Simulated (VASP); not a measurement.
```xyz
4
Lattice="3.5544 0.0000 0.0000 -1.7772 3.0782 0.0000 0.0000 0.0000 5.5684" Properties=species:S:1:pos:R:3 pbc="T T T"
Cr     0.0000     0.0000     2.7842
Cr     0.0000     0.0000     0.0000
Se     1.7772     1.0261     4.1763
Se     0.0000     2.0521     1.3921
```

Level of theory: LDA (Ceperley-Alder, Perdew-Zunger), VASP's LDA PAW potentials (set 64) (plane waves; VASP). Numerical set-up: 400 eV cut-off, 11×11×6 Γ-centred mesh, tetrahedra with Blöchl corrections, potentials Cr_pv Se.

The cores are frozen, which limits the accuracy of field gradients. The run is spin-polarised and starts from ferromagnetic order, with the two Cr moments parallel. Other spin orders were not tried in this run.

**Question.** Give the principal components of the electric field gradient (V/Å²) and the asymmetry η at each nucleus.

**Answer.** 
```tsv
atom	Vxx	Vyy	Vzz	η
Cr1	10.7	10.7	-21.5	0.00
Cr2	10.7	10.7	-21.5	0.00
Se3	1.6	1.6	-3.1	0.00
Se4	1.6	1.6	-3.1	0.00
```

The structure comes from a computed database's CrSe entry (P6_3/mmc); how it stands against other phases isn't given here. It was relaxed first, which changed the volume by -20 %. That is far more than LDA's usual overbinding and suggests that the chromium moments shrank or vanished. Real CrSe is an antiferromagnet with large moments, so these gradients belong to this compressed LDA state and shouldn't be taken as the real material's.
